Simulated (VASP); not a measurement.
# ScIn (P6_3/mmc) in VASP: a series of runs

ScIn is run at these levels: PBEsol; tasks: single point.

All numbers are computed with VASP 6.6.1; they aren't measurements. Logs are shortened: lines on timing, memory, paths and dates and some standing lists are left out, and cuts for length are marked.

**1. The cell of the first run**

It takes space group P6_3/mmc (No. 194, hexagonal). The conventional cell has a = 3.383 Å, b = 3.383 Å, c = 9.430 Å, α = 90.00°, β = 90.00°, γ = 120.00°. Sc (site symmetry -3m) has 6 In at 3.06 Å and 6 Sc at 3.38 Å within 4.0 Å. In (site symmetry -6m2) has 6 Sc at 3.06 Å and 6 In at 3.38 Å within 4.0 Å.

**2. Single point, PBEsol**

The input, INCAR:

```
PREC = Accurate ; ENCUT = 500
EDIFF = 1E-6 ; ISMEAR = 1
SIGMA = 0.1 ; LREAL = False
LASPH = True ; NELM = 120
ALGO = Normal ; ISIF = 2
LWAVE = False ; LCHARG = True
GGA = PS ; LELF = True
LVHAR = True ; NBANDS = 32
GGA_COMPAT = False
```

The input, KPOINTS:

```
regular mesh
0
Gamma
  5 5 3
```

The input, POSCAR:

```
ScIn
1.0
    3.3834191714      0.0000000000      0.0000000000
   -1.6917095857      2.9301269541      0.0000000000
    0.0000000000      0.0000000000      9.4297537805
Sc In
2 2
Direct
    0.0000000000      0.0000000000      0.0000000000
    0.0000000000      0.0000000000      0.5000000000
    0.3333333333      0.6666666667      0.2500000000
    0.6666666667      0.3333333333      0.7500000000
```

Potentials or basis: VASP PAW PBE potentials, release 64 (Sc_sv, In_d).

Command:

```
cat potpaw_PBE.64/Sc_sv/POTCAR potpaw_PBE.64/In_d/POTCAR > POTCAR
mpirun -np 1 vasp_std > vasp.out
```

OUTCAR:

```text
PREC = Accurate
   ENCUT = 500
   EDIFF = 1E-6
   ISMEAR = 1
   LREAL = False
   LASPH = True
   NELM = 120
   ISIF = 2
   GGA = PS

 ion  position               nearest neighbor table
   1  0.000  0.000  0.000-   3 3.06   4 3.06   4 3.06   3 3.06   4 3.06   3 3.06
   2  0.000  0.000  0.500-   3 3.06   4 3.06   4 3.06   3 3.06   4 3.06   3 3.06
   3  0.333  0.667  0.250-   1 3.06   2 3.06   1 3.06   2 3.06   1 3.06   2 3.06
   4  0.667  0.333  0.750-   1 3.06   2 3.06   1 3.06   2 3.06   1 3.06   2 3.06

  LATTYP: Found a hexagonal cell.
 ALAT       =     3.3834191714
 C/A-ratio  =     2.7870486342

  Lattice vectors:

 A1 = (   3.3834191714,   0.0000000000,   0.0000000000)
 A2 = (  -1.6917095857,   2.9301269541,   0.0000000000)
 A3 = (   0.0000000000,   0.0000000000,   9.4297537805)

Analysis of symmetry for initial positions (statically):
=====================================================================
 Subroutine PRICEL returns:
 Original cell was already a primitive cell.

 Routine SETGRP: Setting up the symmetry group for a
 hexagonal supercell.

 Subroutine GETGRP returns: Found 24 space group operations
 (whereof 12 operations were pure point group operations)
 out of a pool of 24 trial point group operations.

The static configuration has the point symmetry D_3d.
 The point group associated with its full space group is D_6h.

Analysis of symmetry for dynamics (positions and initial velocities):
=====================================================================
 Subroutine PRICEL returns:
 Original cell was already a primitive cell.

 Routine SETGRP: Setting up the symmetry group for a
 hexagonal supercell.

 Subroutine GETGRP returns: Found 24 space group operations
 (whereof 12 operations were pure point group operations)
 out of a pool of 24 trial point group operations.

The dynamic configuration has the point symmetry D_3d.
 The point group associated with its full space group is D_6h.

 Subroutine INISYM returns: Found 24 space group operations
 (whereof 12 operations are pure point group operations),
 and found     1 'primitive' translations

----------------------------------------------------------------------------------------

                                     Primitive cell

  volume of cell :      93.4851
[... 74 lines left out ...]
   LSORBIT =      F    spin-orbit coupling
   LASPH  =      T    aspherical Exc in radial PAW
   ENCUT  =  500.0 eV  36.75 Ry    6.06 a.u.   6.17  6.17 17.19*2*pi/ulx,y,z
   NELM   =    120;   NELMIN=  2; NELMDL= -5     # of ELM steps
   EDIFF  = 0.1E-05   stopping-criterion for ELM
   LREAL  =      F    real-space projection
   EDIFFG = 0.1E-04   stopping-criterion for IOM
   NSW    =      0    number of steps for IOM
   IBRION =     -1    ionic relax: 0-MD 1-quasi-New 2-CG
   NFREE  =      0    steps in history (QN), initial steepest desc. (CG)
   ISIF   =      2    stress and relaxation
   ISYM   =      2    0-nonsym 1-usesym 2-fastsym
   POTIM  = 0.5000    time-step for ionic-motion
   TEBEG  =    0.0;   TEEND  =   0.0 temperature during run
   PSTRESS=    0.0 pullay stress
   NELECT =      48.0000    total number of electrons
   NUPDOWN=      -1.0000    fix difference up-down
   EMIN   =  10.00;   EMAX   =-10.00  energy-range for DOS
   EFERMI =   0.00;   METHOD = LEGACY
   ISMEAR =     1;   SIGMA  =   0.10  broadening in eV -4-tet -1-fermi 0-gaus
   EFERMI_NEDOS =   21; number of points for ismear=-14 and -15
   IALGO  =     38    algorithm
   IMIX   =      4    mixing-type and parameters
     AMIX     =   0.40;   BMIX     =  1.00
     AMIX_MAG =   1.60;   BMIX_MAG =  1.00
  volume/ion in A,a.u.               =      23.37       157.72
  Fermi-wavevector in a.u.,A,eV,Ry     =   1.310915  2.477269 23.381570  1.718497
  Thomas-Fermi vector in A             =   2.441412
   LORBIT       =      0    0 simple, 1 ext, 2 COOP (PROOUT), +10 PAW based schemes
   GGA     = PS    functional components
   LHFCALC =     F    Hartree Fock is set to
   AEXX    =    0.0000 exact exchange contribution
   IVDW    =     0    specifies the selected vdW correction
   LEPSILON=     F    determine dielectric tensor
   LRPA    =     F    only Hartree local field effects (RPA)
 non-spin polarized calculation
 Methfessel and Paxton  Order N= 1 SIGMA  =   0.10
  energy-cutoff  :      500.00
  volume of cell :       93.49
 maximum number of plane-waves:      2392
 NGX is ok and might be reduce to    28
   NGX = 13   NGY = 13   NGZ = 35

 number of electron      48.0000003 magnetization

 Free energy of the ion-electron system (eV)
  ---------------------------------------------------
  ext. energy  EPLUGINS =         0.00000000
  ---------------------------------------------------
  free energy    TOTEN  =       -20.38391777 eV

  energy without entropy =      -20.37845808  energy(sigma->0) =      -20.38209788

 E-fermi :   6.2159     XC(G=0): -10.5652

 val. band max:        6.2152958167   @ k =   0.4000   0.2000   0.3333
 cond. band min:       6.2700317425   @ k =   0.0000   0.0000   0.3333
 fundamental gap:      0.0547359258
 Fermi energy:         6.2158588068

 k-point     1 :       0.0000    0.0000    0.0000
  band No.  band energies     occupation
      1     -43.2965      2.00000
      2     -43.2962      2.00000
      3     -22.0930      2.00000
      4     -22.0840      2.00000
      5     -21.8755      2.00000
      6     -21.8755      2.00000
[... 339 lines left out ...]
     31       9.2377      0.00000
     32       9.3853      0.00000

------------------------ aborting loop because EDIFF is reached ----------------------------------------

  FORCE on cell =-STRESS in cart. coord.  units (eV):
  Direction    XX          YY          ZZ          XY          YZ          ZX
  --------------------------------------------------------------------------------------
  -------------------------------------------------------------------------------------
  Total        0.0113499      0.0113499      0.0157387      0.0000000     -0.0000000      0.0000000
  in kB        0.1945174      0.1945174      0.2697340      0.0000000     -0.0000000      0.0000000
  external PRESSURE =       0.2195896 kB  Pullay stress =       0.0000000 kB

 VOLUME and BASIS-vectors are now :
 -----------------------------------------------------------------------------
  energy-cutoff  :      500.00
  volume of cell :       93.49
      direct lattice vectors                 reciprocal lattice vectors
     3.383419171  0.000000000  0.000000000     0.295559004  0.170641070  0.000000000
    -1.691709586  2.930126954  0.000000000     0.000000000  0.341282141  0.000000000
     0.000000000  0.000000000  9.429753781     0.000000000  0.000000000  0.106047308

 POSITION                                       TOTAL-FORCE (eV/Angst)
 -----------------------------------------------------------------------------------
      0.00000      0.00000      0.00000        -0.000000      0.000000     -0.000000
      0.00000      0.00000      4.71488        -0.000000      0.000000     -0.000000
     -0.00000      1.95342      2.35744         0.000000      0.000000      0.000000
      1.69171      0.97671      7.07232        -0.000000     -0.000000     -0.000000
 -----------------------------------------------------------------------------------
    total drift:                                0.000000     -0.000000      0.000000

  FREE ENERGIE OF THE ION-ELECTRON SYSTEM (eV)
  ---------------------------------------------------
  free  energy   TOTEN  =       -20.3839177742 eV

  energy  without entropy=      -20.3784580792  energy(sigma->0) =      -20.38209788
```

stdout:

```text
POSCAR found type information on POSCAR ScIn
 POSCAR found :  2 types and       4 ions
 scaLAPACK will be used
 -----------------------------------------------------------------------------
|                                                                             |
|                                                                             |
|     You enforced a specific xc type in the INCAR file but a different       |
|     I HOPE YOU KNOW WHAT YOU ARE DOING!                                     |
|                                                                             |
 -----------------------------------------------------------------------------

 LDA part: xc-table for (Slater+PW92), standard interpolation
 POSCAR, INCAR and KPOINTS ok, starting setup
 FFT: planning ... GRIDC
 FFT: planning ... GRID_SOFT
 FFT: planning ... GRID
 WAVECAR not read
 entering main loop
```

Wall time 70 s (1 thread of Intel Xeon 8259CL, shared host); peak memory 0.23 GiB.

Results:

| Property | Result |
| --- | --- |
| Free energy | -20.3839 eV |
| Pressure | 0.0 GPa |
| Band gap on the k mesh | zero (band 24 reaches 6.90 eV, above the bottom of band 25 at 5.82 eV) |

Caveat: the k points lie up to 0.43 Å⁻¹ apart; the PAW data sets were made with another functional, which shifts forces and pressure a little; spin-orbit coupling is left out, which moves the levels of the heavy elements.

**3. Single point, PBEsol**

This run uses another cell than the first one, of 22.82 Å³/atom, 0.976 times its volume.

The input, INCAR:

```
PREC = Accurate ; ENCUT = 500
EDIFF = 1E-6 ; ISMEAR = 1
SIGMA = 0.1 ; LREAL = F
LASPH = T ; NELM = 120
ALGO = Normal ; ISIF = 2
LWAVE = F ; LCHARG = F
GGA = PS ; NBANDS = 32
GGA_COMPAT = F
```

The input, KPOINTS:

```
Automatic mesh
0
Gamma
  6 6 2
```

The input, POSCAR:

```
ScIn
1.0
    3.3242823818      0.0000000000      0.0000000000
   -1.6621411909      2.8789129920      0.0000000000
    0.0000000000      0.0000000000      9.5360432271
Sc In
2 2
Direct
    0.0000000000      0.0000000000      0.0000000000
    0.0000000000      0.0000000000      0.5000000000
    0.3333333333      0.6666666667      0.2500000000
    0.6666666667      0.3333333333      0.7500000000
```

Potentials or basis: VASP PAW PBE potentials, release 64 (Sc_sv, In_d).

Command:

```
cat potpaw_PBE.64/Sc_sv/POTCAR potpaw_PBE.64/In_d/POTCAR > POTCAR
mpirun -np 1 vasp_std > vasp.out
```

Run time: 47 s. Hardware: 1 thread of Intel Xeon 8259CL, shared host; peak memory 0.2 GiB.

It converged, with:

* Free energy: -20.4336 eV
* Pressure: 1.5 GPa
* Band gap on the k mesh: zero (band 24 reaches 7.22 eV, above the bottom of band 25 at 5.71 eV)

Stress tensor (GPa, compression positive):
```
1.37 0.00 0.00
0.00 1.37 0.00
0.00 0.00 1.62
```

Levels at points of the mesh, in eV from the Fermi level:
```tsv
k point	band 20	band 21	band 22	band 23	band 24	band 25	band 26	band 27	band 28	band 29
(0.00, 0.00, 0.00)	-7.60	-4.67	-1.31	-1.05	0.58	1.39	1.39	1.54	1.54	2.50
(0.50, 0.00, 0.00)	-3.79	-3.37	-2.36	-1.56	-0.38	-0.29	-0.14	1.49	1.72	2.24
(0.00, 0.00, 0.50)	-8.14	-3.40	-3.40	0.24	0.24	1.47	1.47	1.47	1.47	2.55
(0.50, 0.00, 0.50)	-4.05	-3.02	-3.02	-0.87	-0.87	-0.13	-0.13	1.81	1.81	2.54
```

Caveat: the k points lie up to 0.36 Å⁻¹ apart; the PAW data sets were made with another functional, which shifts forces and pressure a little; spin-orbit coupling is left out, which moves the levels of the heavy elements.

**4. Single point, PBEsol**

This run uses another cell than the first one, of 23.28 Å³/atom, 0.996 times its volume.

The input, INCAR:

```
SYSTEM = ScIn
PREC = Accurate ; ENCUT = 500
EDIFF = 1E-6 ; ISMEAR = 1
SIGMA = 0.1 ; LREAL = .FALSE.
LASPH = .TRUE. ; NELM = 120
ALGO = Normal ; ISIF = 2
LWAVE = .FALSE. ; LCHARG = .FALSE.
GGA = PS ; NBANDS = 32
GGA_COMPAT = .FALSE.
```

The input, KPOINTS:

```
regular mesh
0
G
  6 6 2
  0 0 0
```

The input, POSCAR:

```
ScIn
1.0
    3.3467444307      0.0000000000      0.0000000000
   -1.6733722153      2.8983656969      0.0000000000
    0.0000000000      0.0000000000      9.6004779062
Sc In
2 2
Direct
    0.0000000000      0.0000000000      0.0000000000
    0.0000000000      0.0000000000      0.5000000000
    0.3333333333      0.6666666667      0.2500000000
    0.6666666667      0.3333333333      0.7500000000
```

Command:

```
cat potpaw_PBE.64/Sc_sv/POTCAR potpaw_PBE.64/In_d/POTCAR > POTCAR
mpirun -np 1 vasp_std > vasp.out
```

Wall time 50 s (1 thread of Intel Xeon 8259CL, shared host); peak memory 0.2 GiB.

The run converged. Its results:

```yaml
Free_energy: -20.4431 eV
Pressure: 0.0 GPa
Band_gap_on_the_k_mesh: zero (band 24 reaches 7.03 eV, above the bottom of band 25 at 5.54 eV)
```

Levels at points of the mesh, in eV from the Fermi level:
```tsv
k point	band 20	band 21	band 22	band 23	band 24	band 25	band 26	band 27	band 28	band 29
(0.00, 0.00, 0.00)	-7.53	-4.63	-1.31	-1.05	0.58	1.36	1.36	1.51	1.51	2.44
(0.50, 0.00, 0.00)	-3.80	-3.31	-2.32	-1.54	-0.36	-0.31	-0.13	1.46	1.68	2.19
(0.00, 0.00, 0.50)	-8.06	-3.38	-3.38	0.24	0.24	1.43	1.43	1.43	1.43	2.49
(0.50, 0.00, 0.50)	-4.05	-2.96	-2.96	-0.86	-0.86	-0.13	-0.13	1.77	1.77	2.48
```

Caveat: the k points lie up to 0.36 Å⁻¹ apart; the PAW data sets were made with another functional, which shifts forces and pressure a little; spin-orbit coupling is left out, which moves the levels of the heavy elements.

**5. Single point, PBEsol**

This run uses another cell than the first one, of 23.75 Å³/atom, 1.016 times its volume.

The input, INCAR:

```
ALGO = Normal
EDIFF = 1E-6
ENCUT = 500
GGA = PS
GGA_COMPAT = F
ISIF = 2
ISMEAR = 1
LASPH = T
LCHARG = T
LELF = T
LREAL = F
LVHAR = T
LWAVE = F
NBANDS = 32
NELM = 120
PREC = Accurate
SIGMA = 0.1
```

The input, KPOINTS:

```
k-points
0
Gamma
  6 6 2
```

The input, POSCAR:

```
ScIn
1.0
    3.3689089470      0.0000000000      0.0000000000
   -1.6844544735      2.9175607311      0.0000000000
    0.0000000000      0.0000000000      9.6640590830
Sc In
2 2
Direct
    0.0000000000      0.0000000000      0.0000000000
    0.0000000000      0.0000000000      0.5000000000
    0.3333333333      0.6666666667      0.2500000000
    0.6666666667      0.3333333333      0.7500000000
```

Command:

```
cat potpaw_PBE.64/Sc_sv/POTCAR potpaw_PBE.64/In_d/POTCAR > POTCAR
mpirun -np 1 vasp_std > vasp.out
```

It took 86 s on 1 thread of Intel Xeon 8259CL, shared host; peak memory 0.23 GiB.

Results (log left out):

```yaml
Free_energy: -20.4365 eV
Pressure: -1.3 GPa
Band_gap_on_the_k_mesh: zero (band 24 reaches 6.84 eV, above the bottom of band 25 at 5.37 eV)
```

Stress tensor (GPa, compression positive):
```
-1.19  0.00  0.00
 0.00 -1.19  0.00
 0.00  0.00 -1.52
```

Levels at points of the mesh, in eV from the Fermi level:
```tsv
k point	band 21	band 22	band 23	band 24	band 25	band 26	band 27	band 28
(0.00, 0.00, 0.00)	-4.58	-1.30	-1.04	0.57	1.33	1.33	1.47	1.47
(0.50, 0.00, 0.00)	-3.24	-2.28	-1.51	-0.35	-0.33	-0.13	1.43	1.63
(0.00, 0.00, 0.50)	-3.35	-3.35	0.24	0.24	1.40	1.40	1.40	1.40
(0.50, 0.00, 0.50)	-2.91	-2.91	-0.86	-0.86	-0.13	-0.13	1.73	1.73
```

Caveat: the PAW data sets were made with another functional, which shifts forces and pressure a little; spin-orbit coupling is left out, which moves the levels of the heavy elements.

**6. Overview**

| cell | k mesh | gap on the mesh (eV) | pressure (GPa) |
| --- | --- | --- | --- |
| a = 3.383, b = 3.383, c = 9.430 Å, angles 90.0, 90.0, 120.0°, 4 atoms | 5 × 5 × 3 | none | 0.0 |
| a = 3.324, b = 3.324, c = 9.536 Å, angles 90.0, 90.0, 120.0°, 4 atoms | 6 × 6 × 2 | none | 1.5 |
| a = 3.347, b = 3.347, c = 9.600 Å, angles 90.0, 90.0, 120.0°, 4 atoms | 6 × 6 × 2 | none | 0.0 |
| a = 3.369, b = 3.369, c = 9.664 Å, angles 90.0, 90.0, 120.0°, 4 atoms | 6 × 6 × 2 | none | -1.3 |

Alike in all rows: task single point; level PBEsol; potentials or basis VASP PAW PBE potentials, release 64 (Sc_sv, In_d); no spin polarisation; cutoff (eV) 500; smearing methfessel-paxton 0.1 eV.

Caveats: some runs use coarse meshes; the PAW data sets were made with another functional, which shifts forces and pressure a little; spin-orbit coupling is left out, which moves the levels of the heavy elements.

Absolute energies hang on the potentials; compare differences alone.
